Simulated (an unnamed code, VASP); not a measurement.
# KBr (KBr, rock salt type, a = 6.796 A) in two plane-wave programs

Aim: how closely do two programs agree when they are given the same cell, functional and k mesh? The cell is generated by rule, not measured, and may not be a known phase. The cell is taken from a series of runs on this material, whose earlier steps may have relaxed, scaled, displaced or heated it; both programs get it as it stands.

Method: plane waves, with VASP 6.6.1 beside it; LDA, in the unnamed code.

## 1. Starting point

Symmetry: Fm-3m, No. 225, cubic system. Conventional cell: a = 6.796 Å, b = 6.796 Å, c = 6.796 Å, α = 90.00°, β = 90.00°, γ = 90.00°. Nearest to K lie 6 Br at 3.40 Å. Nearest to Br lie 6 K at 3.40 Å. Farther neighbours and most contacts between anions are not listed.

## 2. The unnamed code: single point, LDA

The unnamed code runs on its default PAW (the set named soft_2) files.

A single point takes one fixed geometry, so differences don't come from the geometry; what else differs is listed under the comparison.

File input.yaml:

```yaml
crystal:
  lattice:
    - [4.8054976849, 0.0, 0.0]
    - [0.0, 4.8054976849, 0.0]
    - [0.0, 0.0, 6.796]
  atoms:
    - { symbol: K, position: [0.0, 0.0, 0.0] }
    - { symbol: Br, position: [0.5, 0.5, 0.0] }
    - { symbol: K, position: [0.5, 0.5, 0.5] }
    - { symbol: Br, position: [0.0, 0.0, 0.5] }
kpoints:
  mp_grid: { grid: [6, 6, 4] }
hamiltonian:
  xc: lda
scf:
  occupations: { method: fixed }
  convergence: { dr2_threshold: 1.0e-09 }
output:
  transmission:
    leads: [[0, 0]]
    kpoints: [[0, 0], [0.5, 0], [0.5, 0.5], [0.25, 0]]
    e_range: [-1.92, 7.44]
    de: 0.24
```

Run with:

```bash
$ dft run input.yaml --threads 2 --pin off --max-ram 4096MiB --backend cpu --events-out ev --progress --plain --runs-dir out
```

Numbers of over 12 decimals in the logs are rounded to 6 here.

What it wrote:

```text
Engine: dft, x86_64-unknown-linux-gnu
Pseudopotentials: kind: paw
Pseudopotential: K, paw, valence charge 9, recommended cutoff 420 eV (normal), K.paw
Pseudopotential: Br, paw, valence charge 7, recommended cutoff 420 eV (normal), Br.paw
Functional definition: SPW92
  exchange = slater_x
  correlation = pw_c
Crystal: 4 atoms, lattice volume = 156.939 Å³
Basis set: ecut = 420 eV, 2995 PW (Γ)
Bands: 20, of which v1, the nominal top of the filled ones, is band 16 counted from 1 (15 counted from 0)
Symmetry: 32 space group operations
Space group: Fm-3m (ITA 225), of the structure as read, at distance tolerance 5.4e-5 Å
k-points: 30 of 144
Non-local potential: K, projectors of the file, l = 0: 3, l = 1: 2, l = 2: 2
Non-local potential: Br, projectors of the file, l = 0: 2, l = 1: 2, l = 2: 2
PAW form: soft (Blöchl's): semilocal exchange-correlation on the pseudo side does not see the compensation charge
PAW frozen core: K, regenerated for the run's functional, and the local potential with it (the file was generated under x = pbe(κ = 0.804, μ = 0.219515), c = pbe(β = 0.066725))
PAW frozen core: Br, regenerated for the run's functional, and the local potential with it (the file was generated under x = pbe(κ = 0.804, μ = 0.219515), c = pbe(β = 0.066725))
PAW one-centre angular grid: K, 110 points (default); XC on 64 Gauss nodes
PAW one-centre angular grid: Br, 110 points (default); XC on 64 Gauss nodes
Initial density: superposition of atomic densities (neutral atoms: chi_scale 0, normalization atom), corrected by the library's trained network
Initial wavefunctions: pseudopotential atomic-orbital guess
Functional: x = slater, c = lda
SCF iter   1: F=—  HF=-8387.028728 eV  |F-HF|=—  |Δ(HF+E_count)|=         —  Δρ=4.42e-3  dr2=1.95e-2  ethr=1.77e-3  ⟨swp⟩=5.4  Hψ=2794  notcnv=0  defer=55
preconditioner: auto → Resta (q_TF=auto, 2.093 Å⁻¹)  ε∞=2.4  [insulator: Δε(μ)=3.782 eV  Ē_g=13.241 eV  n_scr=28 (ndim 8)  ℏωp=15.7 eV  f_vac=0.087  ε∞_Penn≈2.4]
SCF iter   2: F=—  HF=-8387.024356 eV  |F-HF|=—  |Δ(HF+E_count)|=   4.37e-3  Δρ=2.35e-3  dr2=5.54e-3  ethr=6.08e-5  ⟨swp⟩=1.8  Hψ=898  notcnv=0  defer=58
SCF iter   3: F=—  HF=-8387.022955 eV  |F-HF|=—  |Δ(HF+E_count)|=   1.40e-3  Δρ=1.50e-4  dr2=3.94e-5  ethr=1.73e-5  ⟨swp⟩=2.2  Hψ=765  notcnv=0  defer=58
SCF iter   4: F=—  HF=-8387.022973 eV  |F-HF|=—  |Δ(HF+E_count)|=   1.86e-5  Δρ=4.71e-5  dr2=2.95e-6  ethr=1.23e-7  ⟨swp⟩=2.5  Hψ=1097  notcnv=0  defer=53
SCF iter   5: F=—  HF=-8387.022980 eV  |F-HF|=—  |Δ(HF+E_count)|=   6.59e-6  Δρ=9.83e-6  dr2=1.94e-7  ethr=9.20e-9  ⟨swp⟩=2.0  Hψ=803  notcnv=0  defer=32
SCF iter   6: F=—  HF=-8387.022980 eV  |F-HF|=—  |Δ(HF+E_count)|=   2.65e-8  Δρ=2.62e-6  dr2=8.13e-9  ethr=6.05e-10  ⟨swp⟩=2.0  Hψ=907  notcnv=0  defer=33
SCF iter   7: F=-8387.022980 eV  HF=-8387.022980 eV  |F-HF|=2.42e-10  |Δ(HF+E_count)|=   1.26e-8  Δρ=3.90e-7  dr2=1.98e-10  ethr=3.13e-12  ⟨swp⟩=6.9  Hψ=2458  notcnv=0
SCF 1 converged in 7 iterations: F = -8387.022980 eV  dr2 = 1.98e-10
  greatest PAW one-centre occupation: 0.985 electrons in one spin orbital (limit 2), on the K atom at site 2 (counted from 0), in its partial waves of l = 0
transmission: 11 of 44 steps passed
transmission: 22 of 44 steps passed
transmission: 33 of 44 steps passed
transmission: 44 of 44 steps passed
SCF converged after 7 iterations
Free energy (F): -8387.022980 eV
Harris-Foulkes:  -8387.022980 eV  (|F-HF|=2.42e-10)
Internal energy: -8387.022980 eV  (E = F + TS)
E sigma→0 (E₀):  -8387.022980 eV
Fermi energy:    0.228051 eV
--- Per-component energies (eV) ---
  E_band       = -293.567940
  E_kinetic    = 773.791483
  E_local      = -1754.335840  (includes V_loc(G=0)·N_el)
  E_nonlocal   = 173.768128
  E_hartree    = 567.363389
  E_xc         = -788.226716
  E_vxc        = -536.532300  (∫ρ·V_xc dr)
  E_paw        = -5806.483721  (= ΣΔE_a)
  E_vpaw       = -84.986427  (= ΣTr[D̂ρ^β])
  E_aug_tail   = -0.000008  (compensation charges beyond the density's cutoff)
  E_ewald      = -1553.827717
  E_core_change = 0.928022  (= ΣΔE_core)
  E_smearing   = -0.000000  (= −TS)
  E_closure    = -0.000000  (closes the sum)
  Σ components = -8387.022980   (vs F -8387.022980, Δ=0.00e0)
--- Band table (eV; the first three rows and the last of 30) ---
  k-point 0: bands = [... 12 lower, -0.0384, 0.2280, 0.2280, 0.2281, 4.0488, 5.8792, 6.7755, 7.5573]
  k-point 1: bands = [... 12 lower, -0.0070, -0.0070, 0.1804, 0.1804, 4.5186, 6.0448, 6.3910, 7.1693]
  k-point 2: bands = [... 12 lower, 0.0787, 0.0787, 0.0787, 0.0787, 5.4697, 5.4697, 6.5164, 6.5164]
  k-point 29: bands = [... 12 lower, -0.3182, -0.3182, -0.2517, -0.2517, 7.2181, 7.2181, 7.2181, 7.2181]
--- Transmission ---
  basis      : 197 plane waves across, 11 finite elements along
  points     : 4, as listed
  energies   : 40 from -1.920000 to 7.440000 eV about the Fermi level, 0.240000 eV apart; the leads are filled to 1.910392 eV, and channels, transmission and decay are at 1.920000 eV
  crystal 0  : K2Br2, at the sites [0, 0], period 6.7960 Å: whole cells are its period
    offset         : up to 0.0000 Å between an atom of the period and one for which it stands
    channels       : 0.000000e0 a spin
    conductance    : none, the energies end too early or step too widely for 300 K: set another output.transmission.e_range or a lower de, or, where they end at an eighth of basis.ecutwfc, a higher one
    slowest decay  : 0.3131 /Å at (0.0000, 0.0000)
```

Run time: 42 s. Hardware: 2 threads of Intel Xeon Platinum 8488C (Sapphire Rapids), shared host; peak memory 0.69 GiB.

## 3. VASP: single point, LDA

The same cell, functional (in two slightly different forms) and mesh now go to VASP, with its own data sets.

Lines of VASP's logs that name or quote its potential files are left out.

File INCAR:

```
SYSTEM = KBr
  PREC = Accurate
  ENCUT = 520
  EDIFF = 1E-7
  ISMEAR = 0
  SIGMA = 0.01
  LREAL = .FALSE.
  LASPH = .TRUE.
  NELM = 100
  ALGO = Normal
  ISIF = 2
  LWAVE = .FALSE.
  LCHARG = .FALSE.
  NBANDS = 24
```

File POSCAR:

```
KBr
1.0
    4.8054976849      0.0000000000      0.0000000000
    0.0000000000      4.8054976849      0.0000000000
    0.0000000000      0.0000000000      6.7960000000
K Br
2 2
Direct
    0.0000000000      0.0000000000      0.0000000000
    0.5000000000      0.5000000000      0.5000000000
    0.5000000000      0.5000000000      0.0000000000
    0.0000000000      0.0000000000      0.5000000000
```

File KPOINTS:

```
regular mesh
0
G
  6 6 4
  0 0 0
```

Potentials, in the order of the species: K_sv and Br (LDA family, release 64).

Run with:

```bash
$ mpirun -np 1 vasp_std > vasp.out
```

What it wrote:

```text
[banner, memory and clock lines left out]
POSCAR found type information on POSCAR K Br
 POSCAR found :  2 types and       4 ions
 LDA part: xc-table for (Slater(with rela. corr.)+CA(PZ))
 , standard interpolation
 POSCAR, INCAR and KPOINTS ok, starting setup
 FFT: planning ... GRIDC
 FFT: planning ... GRID_SOFT
 FFT: planning ... GRID
 WAVECAR not read
 entering main loop
N       E                     dE             d eps       ncg     rms          rms(c)
DAV:   1     0.232686076576E+03    0.23269E+03   -0.13513E+04  1440   0.115E+03
DAV:   2     0.715402383421E+01   -0.22553E+03   -0.21282E+03  1768   0.309E+02
DAV:   3    -0.133285484422E+02   -0.20483E+02   -0.20371E+02  2352   0.786E+01
DAV:   4    -0.138361557282E+02   -0.50761E+00   -0.50635E+00  2032   0.128E+01
DAV:   5    -0.138557059865E+02   -0.19550E-01   -0.19548E-01  2208   0.191E+00    0.395E+00
DAV:   6    -0.134794948382E+02    0.37621E+00   -0.56067E-01  1808   0.275E+00    0.281E+00
DAV:   7    -0.134251920396E+02    0.54303E-01   -0.24021E-01  1880   0.195E+00    0.140E+00
DAV:   8    -0.134286335374E+02   -0.34415E-02   -0.46085E-02  2072   0.102E+00    0.219E-01
DAV:   9    -0.134282970923E+02    0.33645E-03   -0.27494E-03  1904   0.227E-01    0.935E-02
DAV:  10    -0.134285024950E+02   -0.20540E-03   -0.31913E-04  2120   0.101E-01    0.247E-02
DAV:  11    -0.134284980840E+02    0.44110E-05   -0.42651E-05  1992   0.258E-02    0.973E-03
DAV:  12    -0.134284995005E+02   -0.14165E-05   -0.47730E-06  1888   0.152E-02    0.340E-03
DAV:  13    -0.134284996383E+02   -0.13774E-06   -0.18737E-07  1688   0.264E-03    0.863E-04
DAV:  14    -0.134284996816E+02   -0.43317E-07   -0.41214E-08  1392   0.114E-03
   1 F= -.13428500E+02 E0= -.13428500E+02  d E =-.770494E-29
```

Parts of OUTCAR (step 3):

```text
 ion  position               nearest neighbor table
   1  0.000  0.000  0.000-
   2  0.500  0.500  0.500-
   3  0.500  0.500  0.000-
   4  0.000  0.000  0.500-

   2 primitive cells build up your supercell.

   2 primitive cells build up your supercell.

----------------------------------------------------------------------------------------

  volume of cell :      78.4694

  direct lattice vectors                    reciprocal lattice vectors
    -2.402748842 -2.402748842 -3.398000000    -0.208094992  0.000000000 -0.147145380
     2.402748842 -2.402748842 -3.398000000     0.208094992  0.000000000 -0.147145380
     0.000000000 -4.805497685  0.000000000    -0.000000000 -0.208094992  0.147145380

 Following reciprocal coordinates:
            Coordinates               Weight
  0.000000  0.000000  0.000000      1.000000
  0.166667  0.000000  0.000000      4.000000
  0.333333  0.000000  0.000000      4.000000
  0.500000  0.000000  0.000000      2.000000
  0.166667  0.166667  0.000000      4.000000
  0.333333  0.166667  0.000000      8.000000
  0.500000  0.166667  0.000000      4.000000
  0.333333  0.333333  0.000000      4.000000
  0.500000  0.333333  0.000000      4.000000
  0.500000  0.500000  0.000000      1.000000
  0.000000  0.000000  0.250000      2.000000
  0.166667  0.000000  0.250000      8.000000
  0.333333  0.000000  0.250000      8.000000
  0.500000  0.000000  0.250000      4.000000
  0.166667  0.166667  0.250000      8.000000
  0.333333  0.166667  0.250000     16.000000
  0.500000  0.166667  0.250000      8.000000
[...]
10     -13.4393      2.00000
     11      -3.0713      2.00000
     12      -3.0293      2.00000
     13      -2.7027      2.00000
     14      -2.5745      2.00000
     15      -2.4968      2.00000
     16      -2.4525      2.00000
     17       3.4125      0.00000
     18       4.3836      0.00000
     19       4.4884      0.00000
     20       4.9661      0.00000
     21       5.7864      0.00000
     22       6.2713      0.00000
     23       6.4510      0.00000
     24       6.4583      0.00000

 k-point    17 :       0.5000    0.1667    0.2500
  band No.  band energies     occupation
      1     -29.8427      2.00000
      2     -29.8427      2.00000
      3     -14.5495      2.00000
      4     -14.5495      2.00000
      5     -13.5731      2.00000
      6     -13.5731      2.00000
      7     -13.5658      2.00000
      8     -13.5658      2.00000
      9     -13.4291      2.00000
     10     -13.4291      2.00000
     11      -3.1405      2.00000
     12      -3.1405      2.00000
     13      -2.6198      2.00000
     14      -2.6198      2.00000
     15      -2.5223      2.00000
     16      -2.5223      2.00000
     17       4.0151      0.00000
     18       4.0151      0.00000
     19       4.8042      0.00000
     20       4.8042      0.00000
     21       6.2956      0.00000
     22       6.2956      0.00000
     23       6.7605      0.00000
     24       6.7606      0.00000

 k-point    18 :       0.3333    0.3333    0.2500
  band No.  band energies     occupation
      1     -29.8428      2.00000
      2     -29.8420      2.00000
      3     -14.5041      2.00000
      4     -14.4899      2.00000
      5     -13.6058      2.00000
      6     -13.5790      2.00000
      7     -13.5714      2.00000
      8     -13.5713      2.00000
      9     -13.4808      2.00000
     10     -13.4766      2.00000
     11      -3.0262      2.00000
     12      -2.9054      2.00000
     13      -2.8551      2.00000
     14      -2.5550      2.00000
     15      -2.5403      2.00000
     16      -2.5258      2.00000
     17       3.9672      0.00000
     18       4.0327      0.00000
     19       4.2007      0.00000
     20       5.4178      0.00000
     21       5.4390      0.00000
     22       6.2434      0.00000
     23       6.2892      0.00000
     24       6.9054      0.00000

 k-point    19 :       0.5000    0.3333    0.2500
  band No.  band energies     occupation
      1     -29.8421      2.00000
      2     -29.8421      2.00000
      3     -14.4756      2.00000
      4     -14.4756      2.00000
      5     -13.5970      2.00000
      6     -13.5970      2.00000
      7     -13.5747      2.00000
      8     -13.5747      2.00000
      9     -13.5014      2.00000
     10     -13.5014      2.00000
     11      -2.9940      2.00000
     12      -2.9940      2.00000
     13      -2.6900      2.00000
     14      -2.6900      2.00000
     15      -2.5344      2.00000
     16      -2.5344      2.00000
     17       3.9271      0.00000
     18       3.9271      0.00000
     19       4.7172      0.00000
     20       4.7172      0.00000
     21       5.8880      0.00000
     22       5.8880      0.00000
     23       6.7739      0.00000
     24       6.7742      0.00000

 [... further k-points ...]

------------------------ aborting loop because EDIFF is reached ----------------------------------------

  FORCE on cell =-STRESS in cart. coord.  units (eV):
  Direction    XX          YY          ZZ          XY          YZ          ZX
  --------------------------------------------------------------------------------------
  augment    -4.42157    -4.42157    -4.42152    -0.00000     0.00000    -0.00000
  -------------------------------------------------------------------------------------
  Total       -2.3419256     -2.3419256     -2.3415607      0.0000000      0.0000000      0.0000000
  in kB      -23.9085676    -23.9085676    -23.9048425      0.0000000      0.0000000      0.0000000
  external PRESSURE =     -23.9073259 kB  Pullay stress =       0.0000000 kB

 VOLUME and BASIS-vectors are now :
 -----------------------------------------------------------------------------
  energy-cutoff  :      520.00
  volume of cell :      156.94
      direct lattice vectors                 reciprocal lattice vectors
     4.805497685  0.000000000  0.000000000     0.208094992  0.000000000  0.000000000
     0.000000000  4.805497685  0.000000000     0.000000000  0.208094992  0.000000000
     0.000000000  0.000000000  6.796000000     0.000000000  0.000000000  0.147145380

 POSITION                                       TOTAL-FORCE (eV/Angst)
 -----------------------------------------------------------------------------------
      0.00000      0.00000      0.00000         0.000000     -0.000000     -0.000000
      2.40275      2.40275      3.39800         0.000000     -0.000000      0.000000
      2.40275      2.40275      0.00000        -0.000000      0.000000      0.000000
      0.00000      0.00000      3.39800        -0.000000      0.000000     -0.000000
 -----------------------------------------------------------------------------------
    total drift:                                0.000000      0.000000      0.000000

  FREE ENERGIE OF THE ION-ELECTRON SYSTEM (eV)
  ---------------------------------------------------
  free  energy   TOTEN  =       -13.4284996816 eV

  energy  without entropy=      -13.4284996816  energy(sigma->0) =      -13.42849968

[... 5 further parts left out ...]
```

The run ends at a pressure of -2.39 GPa.

## 4. Differences

Known differences besides the potentials themselves: the two LDA forms differ slightly; fixed occupations in the unnamed code, narrow Gaussian smearing in VASP; the cutoff is 420 eV in the unnamed code and 520 eV in VASP; VASP's log shows a relativistic correction to its local exchange, the unnamed code's none. Total energies have different zeros and are not compared.

Compared:

```tsv
quantity	unnamed code	VASP	difference
gap on the k mesh (eV)	3.821	3.829	-0.008
```

A gap on the mesh is an upper bound, since the band edges may lie between its points.

## 5. Summary of results

```yaml
difference_in_gap_on_the_k_mesh_single_point_lda: -0.0080 eV
```

The difference in gap on the k mesh is -0.0080 eV (single point, LDA), within the 0.08 eV picked in this series as the mark of a large difference. How closely two codes agree says nothing of how well the functional describes the real material.

[Lines on the potential files, build, host, timing and source positions are cut from VASP's logs without a mark.]

[Logs are printed without paths, hosts, clocks, repeated set-up lines and the standing remarks that a program may print on its own settings, such as how far it seeks lower states.]

[Hosts, paths, dates, database ids (printed as entryN), source tags and the programs' standing remarks are cut or masked in the printed files.]

[VASP runs that did not converge can be left out without a line of their own.]
